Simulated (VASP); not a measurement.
# Ti5AlSn2 (I4/mcm) in VASP: single point with r2SCAN

Aim: the single point of Ti5AlSn2 with r2SCAN.

Program: VASP 6.6.1. These are calculated values, not measurements. Logs are shortened: lines on timing, memory, paths and dates and some standing lists are left out, and cuts for length are marked.

### Step 1. The cell of the first run

The structure is tetragonal, space group I4/mcm (No. 140). The conventional cell has a = 10.578 Å, b = 10.578 Å, c = 5.201 Å, α = 90.00°, β = 90.00°, γ = 90.00°. Within 3.4 Å of Ti (site symmetry -42m) lie 10 Ti at 2.60 to 3.35 Å and 4 Sn at 2.78 Å. Within 3.6 Å of Ti (site symmetry m) lie 2 Al at 2.77 Å and 4 Sn at 2.81 to 3.03 Å and 9 Ti at 3.05 to 3.45 Å. Within 3.4 Å of Al (site symmetry 422) lie 2 Al at 2.60 Å and 8 Ti at 2.77 Å. Within 3.7 Å of Sn (site symmetry m2m) lie 10 Ti at 2.78 to 3.03 Å and 2 Sn at 3.65 Å.

### Step 2. Single point, r2SCAN

Input file POSCAR:

```
Ti5AlSn2
1.0
   -5.2889992986      5.2889992986      2.6004801561
    5.2889992986     -5.2889992986      2.6004801561
    5.2889992986      5.2889992986     -2.6004801561
Ti Al Sn
10 2 4
Direct
    0.7500000000      0.2500000000      0.5000000000
    0.2500000000      0.7500000000      0.5000000000
    0.2182313761      0.0754663761      0.2936977522
    0.7817686239      0.9245336239      0.7063022478
    0.0754663761      0.7817686239      0.8572350000
    0.7182313761      0.4245336239      0.1427650000
    0.9245336239      0.2182313761      0.1427650000
    0.2817686239      0.5754663761      0.8572350000
    0.5754663761      0.7182313761      0.2936977522
    0.4245336239      0.2817686239      0.7063022478
    0.2500000000      0.2500000000      0.0000000000
    0.7500000000      0.7500000000      0.0000000000
    0.6646215470      0.1646215470      0.8292430940
    0.3353784530      0.8353784530      0.1707569060
    0.1646215470      0.3353784530      0.5000000000
    0.8353784530      0.6646215470      0.5000000000
```

Input file INCAR.step1:

```
SYSTEM = Ti5AlSn2
PREC = Accurate
ENCUT = 520
ISMEAR = 0
SIGMA = 0.05
LREAL = Auto
LASPH = .TRUE.
NELM = 60
NBANDS = 105
GGA = PE
ALGO = Normal
EDIFF = 1E-4
LWAVE = .TRUE.
LCHARG = .FALSE.
KPAR = 4
```

Input file INCAR.step2:

```
SYSTEM = Ti5AlSn2
PREC = Accurate
ENCUT = 520
EDIFF = 1E-7
ISMEAR = 0
SIGMA = 0.05
LREAL = Auto
LASPH = .TRUE.
NELM = 60
ALGO = Normal
ISIF = 2
LWAVE = .FALSE.
LCHARG = .FALSE.
METAGGA = R2SCAN
LMIXTAU = .TRUE.
NBANDS = 105
ISTART = 1
KPAR = 4
```

Input file KPOINTS:

```
Automatic mesh
0
G
  8 8 8
  0 0 0
```

Potentials or basis: VASP PAW PBE potentials, release 64 (Ti_sv, Al, Sn_d).

Launch:

```console
cat potpaw_PBE.64/Ti_sv/POTCAR potpaw_PBE.64/Al/POTCAR potpaw_PBE.64/Sn_d/POTCAR > POTCAR
cp INCAR.step1 INCAR
mpirun -np 4 vasp_std > vasp.out
cp INCAR.step2 INCAR
mpirun -np 4 vasp_std > vasp.out
```

OUTCAR:

```text
SYSTEM = Ti5AlSn2
   PREC = Accurate
   ENCUT = 520
   EDIFF = 1E-7
   ISMEAR = 0
   LREAL = Auto
   LASPH = .TRUE.
   NELM = 60
   ISIF = 2
   METAGGA = R2SCAN
   ISTART = 1

 ion  position               nearest neighbor table
   1  0.750  0.250  0.500-   2 2.60   2 2.60  13 2.78  14 2.78  16 2.78  15 2.78
   2  0.250  0.750  0.500-   1 2.60   1 2.60  14 2.78  13 2.78  16 2.78  15 2.78
   3  0.218  0.075  0.294-  11 2.77  12 2.77  15 2.81  14 2.83  16 3.03  16 3.03
   4  0.782  0.925  0.706-  11 2.77  12 2.77  16 2.81  13 2.83  15 3.03  15 3.03
   5  0.075  0.782  0.857-  12 2.77  11 2.77  14 2.81  16 2.83  13 3.03  13 3.03
   6  0.718  0.425  0.143-  12 2.77  11 2.77  13 2.81  16 2.83  14 3.03  14 3.03
   7  0.925  0.218  0.143-  11 2.77  12 2.77  13 2.81  15 2.83  14 3.03  14 3.03
   8  0.282  0.575  0.857-  11 2.77  12 2.77  14 2.81  15 2.83  13 3.03  13 3.03
   9  0.575  0.718  0.294-  11 2.77  12 2.77  16 2.81  14 2.83  15 3.03  15 3.03
  10  0.425  0.282  0.706-  11 2.77  12 2.77  15 2.81  13 2.83  16 3.03  16 3.03
  11  0.250  0.250  0.000-  12 2.60  12 2.60   7 2.77   8 2.77   9 2.77  10 2.77   3 2.77   4 2.77
                             5 2.77   6 2.77
  12  0.750  0.750  0.000-  11 2.60  11 2.60   5 2.77   6 2.77   9 2.77  10 2.77   3 2.77   4 2.77
                             7 2.77   8 2.77
  13  0.665  0.165  0.829-   1 2.78   2 2.78   6 2.81   7 2.81   4 2.83  10 2.83   8 3.03   5 3.03
                             8 3.03   5 3.03  14 3.65  14 3.65
  14  0.335  0.835  0.171-   2 2.78   1 2.78   5 2.81   8 2.81   3 2.83   9 2.83   7 3.03   6 3.03
                             7 3.03   6 3.03  13 3.65  13 3.65
  15  0.165  0.335  0.500-   1 2.78   2 2.78   3 2.81  10 2.81   8 2.83   7 2.83   4 3.03   9 3.03
                             4 3.03   9 3.03  16 3.65  16 3.65
  16  0.835  0.665  0.500-   1 2.78   2 2.78   4 2.81   9 2.81   6 2.83   5 2.83  10 3.03   3 3.03
                            10 3.03   3 3.03  15 3.65  15 3.65

  LATTYP: Found a body centered tetragonal cell.
 ALAT       =    10.5779985972
 C/A-ratio  =     0.4916771603

  Lattice vectors:

 A1 = (  -5.2889992986,   5.2889992986,   2.6004801561)
 A2 = (   5.2889992986,  -5.2889992986,   2.6004801561)
 A3 = (   5.2889992986,   5.2889992986,  -2.6004801561)

Analysis of symmetry for initial positions (statically):
=====================================================================
 Subroutine PRICEL returns:
 Original cell was already a primitive cell.

 Routine SETGRP: Setting up the symmetry group for a
 body centered tetragonal supercell.

 Subroutine GETGRP returns: Found 16 space group operations
 (whereof  8 operations were pure point group operations)
 out of a pool of 16 trial point group operations.

[... 153 lines left out ...]
   TEBEG  =    0.0;   TEEND  =   0.0 temperature during run
   PSTRESS=    0.0 pullay stress
   NELECT =     182.0000    total number of electrons
   NUPDOWN=      -1.0000    fix difference up-down
   EMIN   =  10.00;   EMAX   =-10.00  energy-range for DOS
   EFERMI =   0.00;   METHOD = LEGACY
   ISMEAR =     0;   SIGMA  =   0.05  broadening in eV -4-tet -1-fermi 0-gaus
   EFERMI_NEDOS =   21; number of points for ismear=-14 and -15
   IALGO  =     38    algorithm
   IMIX   =      4    mixing-type and parameters
     AMIX     =   0.40;   BMIX     =  1.00
     AMIX_MAG =   1.60;   BMIX_MAG =  1.00
  volume/ion in A,a.u.               =      18.19       122.73
  Fermi-wavevector in a.u.,A,eV,Ry     =   1.400055  2.645720 26.669516  1.960154
  Thomas-Fermi vector in A             =   2.523053
   LORBIT       =      0    0 simple, 1 ext, 2 COOP (PROOUT), +10 PAW based schemes
   METAGGA = R2SCAN    functional components
   LHFCALC =     F    Hartree Fock is set to
   AEXX    =    0.0000 exact exchange contribution
   IVDW    =     0    specifies the selected vdW correction
   LEPSILON=     F    determine dielectric tensor
   LRPA    =     F    only Hartree local field effects (RPA)
 non-spin polarized calculation
 Gauss-broadening in eV      SIGMA  =   0.05
  energy-cutoff  :      520.00
  volume of cell :      290.98
 maximum number of plane-waves:      7877
   NGX = 29   NGY = 29   NGZ = 29

 number of electron     181.9999980 magnetization

 Free energy of the ion-electron system (eV)
  ---------------------------------------------------
  ext. energy  EPLUGINS =         0.00000000
  ---------------------------------------------------
  free energy    TOTEN  =      -248.59782111 eV

  energy without entropy =     -248.57822291  energy(sigma->0) =     -248.58802201

 E-fermi :   8.8010     XC(G=0): -12.3158

 val. band max:        8.7977898508   @ k =   0.5000   0.5000   0.1250
 cond. band min:       8.8012341588   @ k =  -0.3750  -0.3750   0.1250
 fundamental gap:      0.0034443080
 Fermi energy:         8.8009997260

 k-point     1 :       0.0000    0.0000    0.0000
  band No.  band energies     occupation
      1     -50.3893      2.00000
      2     -50.3776      2.00000
      3     -50.3776      2.00000
      4     -50.3662      2.00000
      5     -50.3598      2.00000
      6     -50.3533      2.00000
[... 2533 lines left out ...]
    102      10.1806      0.00000
    103      10.3544      0.00000

 [... further k-points ...]

 [bands above 103 left out]

------------------------ aborting loop because EDIFF is reached ----------------------------------------

  FORCE on cell =-STRESS in cart. coord.  units (eV):
  Direction    XX          YY          ZZ          XY          YZ          ZX
  --------------------------------------------------------------------------------------
  -------------------------------------------------------------------------------------
  Total       -1.9304061     -1.9304061     -1.8323794      0.0000000      0.0000000     -0.0000000
  in kB      -10.6291541    -10.6291541    -10.0894020      0.0000000      0.0000000     -0.0000000
  external PRESSURE =     -10.4492368 kB  Pullay stress =       0.0000000 kB

 VOLUME and BASIS-vectors are now :
 -----------------------------------------------------------------------------
  energy-cutoff  :      520.00
  volume of cell :      290.98
      direct lattice vectors                 reciprocal lattice vectors
    -5.288999299  5.288999299  2.600480156     0.000000000  0.094535842  0.192272184
     5.288999299 -5.288999299  2.600480156     0.094535842  0.000000000  0.192272184
     5.288999299  5.288999299 -2.600480156     0.094535842  0.094535842  0.000000000

 POSITION                                       TOTAL-FORCE (eV/Angst)
 -----------------------------------------------------------------------------------
      0.00000      5.28900      1.30024         0.000000     -0.000000      0.000000
      5.28900      0.00000      1.30024        -0.000000     -0.000000      0.000000
      0.79828      2.30845      0.00000         0.005199      0.002155      0.000000
      4.49072      2.98055      2.60048        -0.005199     -0.002155     -0.000000
      8.26955      0.79828      0.00000        -0.002155      0.005199     -0.000000
     -0.79828      2.30845      2.60048        -0.005199      0.002155      0.000000
[... 8 lines left out ...]
      3.54763      1.74137      0.00000        -0.010304      0.010304      0.000000
      1.74137      3.54763      2.60048         0.010304     -0.010304     -0.000000
 -----------------------------------------------------------------------------------
    total drift:                               -0.000000     -0.000000      0.000000

  FREE ENERGIE OF THE ION-ELECTRON SYSTEM (eV)
  ---------------------------------------------------
  free  energy   TOTEN  =      -248.5978211140 eV

  energy  without entropy=     -248.5782229124  energy(sigma->0) =     -248.58802201
```

OUTCAR.step1:

```text
SYSTEM = Ti5AlSn2
   PREC = Accurate
   ENCUT = 520
   ISMEAR = 0
   LREAL = Auto
   LASPH = .TRUE.
   NELM = 60
[... 2822 lines left out ...]
     -0.79828      2.30845      2.60048         0.026971     -0.002849      0.000000
[... 8 lines left out ...]
      3.54763      1.74137      0.00000        -0.030330      0.030330      0.000000
      1.74137      3.54763      2.60048         0.030330     -0.030330      0.000000
 -----------------------------------------------------------------------------------
    total drift:                               -0.000000     -0.000000      0.000000

  FREE ENERGIE OF THE ION-ELECTRON SYSTEM (eV)
  ---------------------------------------------------
  free  energy   TOTEN  =      -107.1097384365 eV

  energy  without entropy=     -107.0868805633  energy(sigma->0) =     -107.09830950
```

It took 35 min on 4 MPI ranks of Intel Xeon 6975P-C (Granite Rapids), shared host; peak memory 1.3 GiB.

What came out:

| Property | Result |
| --- | --- |
| Free energy | -248.5978 eV |
| Pressure | -1.0 GPa |
| Largest force | 0.015 eV/Å |
| Band gap on the k mesh | zero (bands 91 and 92 overlap by 0.34 eV) |

Forces in eV/Å, atoms in the order of the input:
```
Ti   0.000  0.000  0.000
Ti   0.000  0.000  0.000
Ti   0.005  0.002  0.000
Ti  -0.005 -0.002  0.000
Ti  -0.002  0.005  0.000
Ti  -0.005  0.002  0.000
Ti   0.002 -0.005  0.000
Ti   0.005 -0.002  0.000
Ti   0.002  0.005  0.000
Ti  -0.002 -0.005  0.000
Al   0.000  0.000  0.000
Al   0.000  0.000  0.000
Sn   0.010  0.010  0.000
Sn  -0.010 -0.010  0.000
Sn  -0.010  0.010  0.000
Sn   0.010 -0.010  0.000
```

Caveat: the PAW data sets were made with another functional, which shifts forces and pressure a little; spin-orbit coupling is left out, which moves the levels of the heavy elements.
